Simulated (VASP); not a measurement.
Output of a VASP run:

File OSZICAR:
```
       N       E                     dE             d eps       ncg     rms          rms(c)
DAV:   1     0.273288012671E+03    0.27329E+03   -0.21423E+04  1038   0.975E+02
DAV:   2    -0.214537315832E+02   -0.29474E+03   -0.28820E+03  1028   0.278E+02
DAV:   3    -0.365597754150E+02   -0.15106E+02   -0.14656E+02   991   0.532E+01
DAV:   4    -0.369796239765E+02   -0.41985E+00   -0.41842E+00   972   0.868E+00
DAV:   5    -0.369937436260E+02   -0.14120E-01   -0.14114E-01  1035   0.157E+00    0.218E+01
DAV:   6    -0.362324368190E+02    0.76131E+00   -0.87769E+00   905   0.144E+01    0.919E+00
DAV:   7    -0.361998523277E+02    0.32584E-01   -0.89578E+00   873   0.118E+01    0.649E+00
DAV:   8    -0.357610323838E+02    0.43882E+00   -0.18614E+00   920   0.614E+00    0.312E+00
DAV:   9    -0.357620517376E+02   -0.10194E-02   -0.28654E-01  1096   0.229E+00    0.122E+00
DAV:  10    -0.357573801293E+02    0.46716E-02   -0.30887E-02  1058   0.867E-01    0.424E-01
DAV:  11    -0.357573830426E+02   -0.29133E-05   -0.83984E-03  1052   0.449E-01    0.269E-01
DAV:  12    -0.357572827186E+02    0.10032E-03   -0.16393E-03  1084   0.198E-01    0.177E-01
DAV:  13    -0.357572700361E+02    0.12682E-04   -0.15503E-04   926   0.573E-02    0.974E-02
DAV:  14    -0.357572519923E+02    0.18044E-04   -0.67963E-05  1063   0.414E-02    0.612E-02
DAV:  15    -0.357572522856E+02   -0.29327E-06   -0.68793E-06   822   0.125E-02
   1 F= -.35757252E+02 E0= -.35757252E+02  d E =-.160529E-63
```

### OUTCAR
```
------------------------ aborting loop because EDIFF is reached ----------------------------------------
  FORCE on cell =-STRESS in cart. coord.  units (eV):
  Direction    XX          YY          ZZ          XY          YZ          ZX
  --------------------------------------------------------------------------------------
  Total        2.7745062      3.7820512      5.1758352     -0.7097372     -0.2456060     -0.1954511
  in kB       29.6752893     40.4516900     55.3591876     -7.5911373     -2.6269281     -2.0904863
  external PRESSURE =      41.8287223 kB  Pullay stress =       0.0000000 kB
  volume of cell :      149.80
      direct lattice vectors                 reciprocal lattice vectors
     1.760000000 -3.048409000  0.000000000     0.284090909 -0.164019986  0.000000000
     1.760000000  3.048409000  0.000000000     0.284090909  0.164019986  0.000000000
     0.000000000  0.000000000 13.960000000     0.000000000  0.000000000  0.071633238
 POSITION                                       TOTAL-FORCE (eV/Angst)
 -----------------------------------------------------------------------------------
      1.76233      1.02388     12.29161         0.065541      0.160855     -0.470190
      1.77138     -1.01655      5.23577        -0.425303     -0.390289      1.778192
      1.79786     -1.02845      1.71768        -0.476623     -0.192717     -0.063327
      1.73394      1.03079      8.65678         0.267015      0.139607     -0.463009
      1.72302      0.97203      3.54733         0.900616      0.598997     -1.726985
      1.77147     -0.98170     10.43083        -0.331246     -0.316454      0.945319
 -----------------------------------------------------------------------------------
    total drift:                                0.000415      0.000448      0.000715
  FREE ENERGIE OF THE ION-ELECTRON SYSTEM (eV)
  ---------------------------------------------------
  free  energy   TOTEN  =       -35.7572522856 eV

  energy  without entropy=      -35.7572522856  energy(sigma->0) =      -35.75725229
```
(Selected blocks of OUTCAR.)

### POSCAR
```
MoTe2
1
    1.7600000000    -3.0484090000     0.0000000000
    1.7600000000     3.0484090000     0.0000000000
    0.0000000000     0.0000000000    13.9600000000
Te Mo
4 2
Direct
  0.3327260000   0.6685990000   0.8804880000
  0.6699670000   0.3364990000   0.3750550000
  0.6794430000   0.3420710000   0.1230430000
  0.3235260000   0.6616660000   0.6201130000
  0.3300610000   0.6489270000   0.2541070000
  0.6642770000   0.3422390000   0.7471940000
```

Write an INCAR and KPOINTS that could have produced this output.

This is not unique; one that fits is the input of the run itself, PBE GGA, plane waves, VASP's PBE PAW potentials (set 64).

### KPOINTS
```
Automatic mesh
0
Gamma
5 5 1
0 0 0
```

**INCAR**
```
# general
SYSTEM  = MoTe2
PREC    = Accurate
ENCUT   = 300
LREAL   = .FALSE.
LASPH   = .TRUE.

# electronic loop
EDIFF   = 1E-6
NELM    = 100
ALGO    = Normal
LMAXMIX = 4

# smearing
ISMEAR  = 0
SIGMA   = 0.02

# functional
GGA     = PE

# ions
ISIF    = 2

# output
LWAVE   = .FALSE.
LCHARG  = .FALSE.
```

POTCAR, in this order: Te Mo_sv (PBE.64 set). Program: vasp_std.

At this cut-off the stress carries a Pulay error, which pulls relaxed volumes low.

The structure is a typed MoTe2 crystal. The cell was not relaxed at this level, atoms are displaced from their ideal sites. The k-mesh is coarse (spacing up to 0.45 per Å, 2π included), so the numbers may not be converged in it.
